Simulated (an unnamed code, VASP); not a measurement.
# Cross-check of As2S3 between VASP and the unnamed code, part 3 of 3

One calculation is typed for both programs; each brings its own data sets. How far apart do they land? Of the first pair: The structure shown is frame 183 of the unnamed code's trajectory.

VASP 6.6.1 and the unnamed code.

So far. Step 6 (VASP: single point, PBE, pair 2): The run ends at a pressure of 2.17 GPa, with forces up to 3.1 eV/Å.

### 9. VASP: single point, PBE, pair 3

Level of this step: PBE; plane waves and PAW (As, S) (VASP).

The same cell, functional, mesh and smearing now go to VASP, with its own data sets.

File INCAR:

```
SYSTEM = As2S3
PREC = Accurate
ENCUT = 400
EDIFF = 1E-06
NELM = 120
ISMEAR = -1
SIGMA = 0.05
LREAL = Auto
ALGO = Normal
GGA = PE
NBANDS = 176
LORBIT = 11
LWAVE = .FALSE.
LCHARG = .FALSE.
ISIF = 2
LASPH = .TRUE.
GGA_COMPAT = .FALSE.
EFERMI = MIDGAP
NCORE = 2
```

File POSCAR:

```
As2S3
1.0
   10.8641000000      0.0000000000      0.0000000000
    0.0000000000     10.8641000000      0.0000000000
    0.0000000000      0.0000000000     10.8641000000
As S
20 30
Direct
    0.0637696634      0.1331541499      0.8522473099
    0.4664997561      0.7878241180      0.4312092120
    0.3656998739      0.0585506393      0.7754530978
    0.1050063972      0.3271508915      0.5392255226
    0.4794046447      0.4840805957      0.6202906822
    0.8699017866      0.4022330428      0.9114146593
    0.6533997294      0.3689675169      0.8212737364
    0.9468524774      0.3775186164      0.2489759851
    0.9476072569      0.5659373533      0.6624386742
    0.7318415699      0.9532496939      0.7548991633
    0.2755313372      0.0626190849      0.5656428052
    0.0478272475      0.1088171132      0.6157528005
    0.3020406660      0.6522859694      0.6907981333
    0.9681059637      0.8415883506      0.4582432047
    0.6815843006      0.7395642529      0.2640623706
    0.7154113088      0.9777892324      0.0744378273
    0.7524967554      0.6034370081      0.4424020397
    0.1562761757      0.7943041761      0.2478438159
    0.7900424333      0.1717675647      0.5657532607
    0.3423293232      0.6560322530      0.2744912142
    0.1846632487      0.9670106129      0.8777257205
    0.4992682321      0.1255143086      0.1810550345
    0.8541618726      0.0869653262      0.8883938844
    0.6364632137      0.5593284303      0.7429239422
    0.6278660911      0.8790143684      0.9061404074
    0.5143546175      0.9237396563      0.1862280355
    0.0961975681      0.6821826014      0.0758001123
    0.5471967305      0.3929731869      0.0075846135
    0.0230575934      0.6717353485      0.3540652240
    0.3491499526      0.6973518285      0.8968345284
    0.8112867150      0.3650923684      0.5861231027
    0.5353135557      0.5799928204      0.4430003406
    0.8115076260      0.1099676918      0.3717749284
    0.1155180825      0.4409200946      0.7148222126
    0.8420393774      0.4802698797      0.1113575906
    0.5936340792      0.1013153414      0.7138189081
    0.3834371922      0.2759639547      0.9857972589
    0.3110704062      0.2617335997      0.5228136707
    0.4443534209      0.7995324049      0.6323763588
    0.9029095829      0.6097605876      0.8556162038
    0.0173507239      0.7695897497      0.6423357664
    0.8285177787      0.8089671487      0.1413094504
    0.3426146667      0.1824265241      0.2781914747
    0.3354074429      0.2695759428      0.8006001418
    0.7447372539      0.8119402436      0.4713597997
    0.2535967084      0.5891514253      0.0210785983
    0.2897156690      0.5015785937      0.3793319281
    0.7767509504      0.2566066218      0.2536151177
    0.0810375457      0.2819929861      0.1049051463
    0.1614583813      0.1419537744      0.2130411171
```

File KPOINTS:

```
Automatic mesh
0
Gamma
1 1 1
0 0 0
```

PAW data sets: As and S (PBE family, release 64).

Command:

```bash
$ mpirun -np 8 vasp_gam
```

Output:

```text
[... set-up lines as in an earlier step ...]
 entering main loop
       N       E                     dE             d eps       ncg     rms          rms(c)
DAV:   1     0.206740907848E+04    0.20674E+04   -0.11276E+05   360   0.115E+03
DAV:   2     0.285567404991E+02   -0.20389E+04   -0.19480E+04   472   0.241E+02
DAV:   3    -0.206810295648E+03   -0.23537E+03   -0.23000E+03   408   0.857E+01
DAV:   4    -0.217706305759E+03   -0.10896E+02   -0.10779E+02   472   0.193E+01
[...]
DAV:  16    -0.212755110141E+03   -0.12092E-04   -0.14476E-05   416   0.889E-03    0.233E-02
DAV:  17    -0.212755113948E+03   -0.38074E-05   -0.77021E-06   400   0.541E-03    0.687E-03
DAV:  18    -0.212755114879E+03   -0.93107E-06   -0.10263E-06   224   0.220E-03
   1 F= -.21275511E+03 E0= -.21275505E+03  d E =-.136565E-03
```

Hardware: 8 MPI ranks of Intel Xeon Platinum 8375C at 2.90GHz (Ice Lake), shared host.

Parts of OUTCAR (step 9):

```text
  Total        8.1077494     15.5464209     21.7268164      0.1097825     -5.2186929      0.2153938
  in kB       10.1304710     19.4249425     27.1472231      0.1371711     -6.5206525      0.2691302
  external PRESSURE =      18.9008789 kB  Pullay stress =       0.0000000 kB

 POSITION                                       TOTAL-FORCE (eV/Angst)
 -----------------------------------------------------------------------------------
      0.69280      1.44660      9.25890         0.283471     -0.368536     -0.664072
      5.06810      8.55900      4.68470        -0.218385      0.422584     -0.479691
      3.97300      0.63610      8.42460         0.207470     -0.292121      0.728792
      1.14080      3.55420      5.85820         0.050026     -0.351542     -0.181211
      5.20830      5.25910      6.73890        -0.329456      0.178272      0.788738
      9.45070      4.36990      9.90170         0.308384      0.514962      0.349438
      7.09860      4.00850      8.92240        -0.236981     -0.298071      0.600877
     10.28670      4.10140      2.70490         0.940764     -0.445652      0.242725
     10.29490      6.14840      7.19680         0.370062      0.386769     -0.595847
      7.95080     10.35620      8.20130         0.969264      1.094566     -0.738120
      2.99340      0.68030      6.14520        -0.635482     -0.336582     -0.305944
      0.51960      1.18220      6.68960         0.339438      0.062104      0.363590
      3.28140      7.08650      7.50490         0.596240     -0.239164     -0.070956
     10.51760      9.14310      4.97840        -0.071398      0.175534      0.033757
[...]
-----------------------------------------------------------------------------------
    total drift:                                0.012902     -0.009089     -0.000630

  FREE ENERGIE OF THE ION-ELECTRON SYSTEM (eV)
  ---------------------------------------------------
  free  energy   TOTEN  =      -212.7551148795 eV

  energy  without entropy=     -212.7549783142  energy(sigma->0) =     -212.75504660

[... 2 parts as in an earlier step ...]

[... 1 further part left out ...]
[key lines of the parts left out:]
E-fermi :   3.2795
```

The run ends at a pressure of 1.89 GPa, with forces up to 2.0 eV/Å.

### 10. Comparison

What differs besides the data sets and the points named for the pairs above, as far as they apply: the data sets hold 480 valence electrons in the unnamed code (on its default PAW (the set named soft_2) files) and 280 in VASP. Total energies have different zeros and are not compared.

Forces on 10 of the 50 atoms, those with the largest forces and the largest differences (eV/Å; atoms numbered as in POSCAR):

```tsv
atom	unnamed code x, y, z	VASP x, y, z
As10	0.928, 1.090, -0.709	0.969, 1.095, -0.738
As19	0.377, -1.141, 1.383	0.387, -1.177, 1.412
S25	-0.661, -0.647, 1.680	-0.678, -0.661, 1.707
S26	0.574, 1.099, -0.268	0.576, 1.172, -0.271
S32	0.907, -0.800, -0.284	0.905, -0.790, -0.298
S33	-0.062, 0.328, -0.928	-0.078, 0.411, -1.024
S35	-0.694, 0.685, -0.837	-0.706, 0.702, -0.857
S39	-0.587, 0.185, 0.903	-0.580, 0.189, 0.925
S46	-0.497, 0.130, -0.425	-0.530, 0.239, -0.467
S48	-0.206, -0.501, -0.155	-0.201, -0.598, -0.086
```

The forces differ by 34 meV/Å r.m.s., which is 6.7 % of the r.m.s. force of 0.500 eV/Å (both taken over all components).

### 11. Summary of results

```json
{
 "r.m.s. force difference (single point, PBE, pair 1)": "5.6 % of the r.m.s. force",
 "r.m.s. force difference (single point, PBE, pair 2)": "6.2 % of the r.m.s. force",
 "r.m.s. force difference (single point, PBE, pair 3)": "6.7 % of the r.m.s. force"
}
```

The r.m.s. force difference is 6.7 % of the r.m.s. force (single point, PBE, pair 3), beyond the 3 % picked in this series as the mark of a large difference. The data sets hold unlike numbers of valence electrons (480 in the unnamed code and 280 in VASP), so part of the differences may come from the potentials. What causes the difference of the single point, PBE, pair 1 pair stays open here; the unnamed code's own log doubts the convergence of this run. What causes the difference of the single point, PBE, pair 2 pair stays open here; the unnamed code's own log doubts the convergence of this run. What causes the difference of the single point, PBE, pair 3 pair stays open here; the unnamed code's own log doubts the convergence of this run. Such differences can come from data sets, numerical settings and the points named under the comparisons, not from the functional's error against experiment.

[Lines on the potential files, build, host, timing and source positions are cut from VASP's logs without a mark.]

[Logs are printed without paths, hosts, clocks, repeated set-up lines and the standing remarks that a program may print on its own settings, such as how far it seeks lower states.]

[Hosts, paths, dates, database ids (printed as entryN), source tags and the programs' standing remarks are cut or masked in the printed files.]

[VASP runs that did not converge can be left out without a line of their own.]
